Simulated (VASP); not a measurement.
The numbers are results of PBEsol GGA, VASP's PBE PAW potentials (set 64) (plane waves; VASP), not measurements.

A VASP calculation is set up with these files.

### POSCAR
```
AlN
9.9674530
  0.1561732770  -0.2705000499   0.0000000000
  0.1561732770   0.2705000499   0.0000000000
  0.0000000000   0.0000000000   0.5000000244
Al N
2 2
Cart
  0.1561732770  -0.0901668636   0.2293536453
  0.1561732770   0.0901668636  -0.0206463669
  0.1561732770  -0.0901668636   0.4616463884
  0.1561732770   0.0901668636   0.2116463762
```

### KPOINTS
```
Automatic mesh
0
Gamma
9 9 5
0 0 0
```

INCAR:
```
# general
SYSTEM   = AlN
PREC     = Accurate
ENCUT    = 520
LREAL    = .FALSE.   # projection in real space or not
LASPH    = .TRUE.   # aspherical one-centre terms

# electronic loop
EDIFF    = 1E-7   # SCF stop (eV)
NELM     = 100
ALGO     = Normal   # blocked Davidson

# smearing
ISMEAR   = 0
SIGMA    = 0.01   # width (eV)

# functional
GGA      = PS

# ions
ISIF     = 2   # forces and stress, cell fixed

# output
LWAVE    = .FALSE.
LCHARG   = .FALSE.

# other
LCALCPOL = .TRUE.
DIPOL    = 0.123 0.137 0.151
```

POTCAR, in this order: Al N (PBE.64 set). Program: vasp_std.

The resulting files:

**OSZICAR**
```
       N       E                     dE             d eps       ncg     rms          rms(c)
DAV:   1     0.526579639020E+02    0.52658E+02   -0.76768E+03   864   0.120E+03
DAV:   2    -0.314160319316E+02   -0.84074E+02   -0.78755E+02  1292   0.225E+02
DAV:   3    -0.352455012633E+02   -0.38295E+01   -0.38147E+01  1128   0.529E+01
DAV:   4    -0.352763675970E+02   -0.30866E-01   -0.30859E-01   984   0.547E+00
DAV:   5    -0.352768420998E+02   -0.47450E-03   -0.47444E-03  1104   0.686E-01    0.122E+01
DAV:   6    -0.305108058433E+02    0.47660E+01   -0.16845E+01  1060   0.311E+01    0.445E+00
DAV:   7    -0.304826497889E+02    0.28156E-01   -0.70190E-01   960   0.629E+00    0.292E+00
DAV:   8    -0.304478980367E+02    0.34752E-01   -0.88039E-02  1032   0.300E+00    0.450E-01
DAV:   9    -0.304429286965E+02    0.49693E-02   -0.19796E-02  1108   0.104E+00    0.242E-01
DAV:  10    -0.304432241002E+02   -0.29540E-03   -0.12018E-03  1000   0.278E-01    0.123E-01
DAV:  11    -0.304431687881E+02    0.55312E-04   -0.14099E-04  1080   0.105E-01    0.209E-02
DAV:  12    -0.304431694557E+02   -0.66756E-06   -0.32405E-06  1016   0.180E-02    0.653E-03
DAV:  13    -0.304431691389E+02    0.31685E-06   -0.16447E-06  1064   0.100E-02    0.856E-04
DAV:  14    -0.304431691406E+02   -0.17365E-08   -0.46452E-08   576   0.228E-03
   1 F= -.30443169E+02 E0= -.30443169E+02  d E =-.809568E-28
```

**OUTCAR**
```
------------------------ aborting loop because EDIFF is reached ----------------------------------------
  FORCE on cell =-STRESS in cart. coord.  units (eV):
  Direction    XX          YY          ZZ          XY          YZ          ZX
  --------------------------------------------------------------------------------------
  Total        4.3582317      4.3582316     -3.2042696      0.0000000      0.0000000      0.0000000
  in kB      166.9145555    166.9145548   -122.7193236      0.0000000      0.0000000      0.0000000
  external PRESSURE =      70.3699289 kB  Pullay stress =       0.0000000 kB
  volume of cell :       41.83
      direct lattice vectors                 reciprocal lattice vectors
     1.556649798 -2.696196534  0.000000000     0.321202624 -0.185446422  0.000000000
     1.556649798  2.696196534  0.000000000     0.321202624  0.185446422  0.000000000
     0.000000000  0.000000000  4.983726743     0.000000000  0.000000000  0.200653056
 POSITION                                       TOTAL-FORCE (eV/Angst)
 -----------------------------------------------------------------------------------
      1.55665     -0.89873      2.28607         0.000000     -0.000000      0.967543
      1.55665      0.89873      4.77794         0.000000     -0.000000      0.967543
      1.55665     -0.89873      4.60144        -0.000000     -0.000000     -0.967543
      1.55665      0.89873      2.10958         0.000000      0.000000     -0.967543
 -----------------------------------------------------------------------------------
    total drift:                                0.000000      0.000864      0.000106
  FREE ENERGIE OF THE ION-ELECTRON SYSTEM (eV)
  ---------------------------------------------------
  free  energy   TOTEN  =       -30.4431691406 eV

  energy  without entropy=      -30.4431691406  energy(sigma->0) =      -30.44316914

            Ionic dipole moment: p[ion]=(    -6.47566    -0.60395     2.83659 ) |e| Angst

 Total electronic dipole moment: p[elc]=(    -0.00000     0.00001    -3.79082 ) |e| Angst
```
(Selected blocks of OUTCAR.)

The compound is AlN in the wurtzite structure. It was relaxed first.
